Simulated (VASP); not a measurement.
Here is the system:

```
KYO2
1.0
    1.71885     0.99238     6.16059
   -1.71885     0.99238     6.16059
    0.00000    -1.98475     6.16059
K Y O
1 1 2
Cartesian
  0.00000   0.00000  18.48176
  0.00000   0.00000   9.24088
  0.00000   0.00000   4.22592
  0.00000   0.00000  14.25583
```

Computed with PBEsol GGA, VASP's PBE PAW potentials (set 64) (plane waves; VASP). Settings: 520 eV cut-off, Gaussian smearing of 0.050 eV, potentials K_sv Y_sv O.

Give the energies of bands 11 to 19 at the high-symmetry points, in eV from the valence-band maximum.

```tsv
band	Γ	T	H2	L	S0	F
11	-2.57	-2.12	-1.72	-2.43	-1.76	-2.77
12	-1.84	-1.79	-1.67	-1.37	-1.61	-1.48
13	-1.84	-1.79	-1.43	-1.18	-1.46	-1.25
14	-0.24	-0.97	-0.91	-0.97	-0.93	-0.88
15	0.00	-0.10	-0.90	-0.63	-0.89	-0.27
16	0.00	-0.10	-0.41	-0.39	-0.40	-0.24
17	4.25	5.32	5.33	4.93	5.37	3.97
18	6.15	5.92	6.35	5.83	6.51	6.53
19	6.15	6.32	6.91	7.00	6.69	7.82
```

The gap is indirect, 3.97 eV, from the valence maximum at Γ to the conduction minimum at F.

The structure comes from a computed database's KYO2 entry (R-3m); how it stands against other phases isn't given here. It was relaxed first.
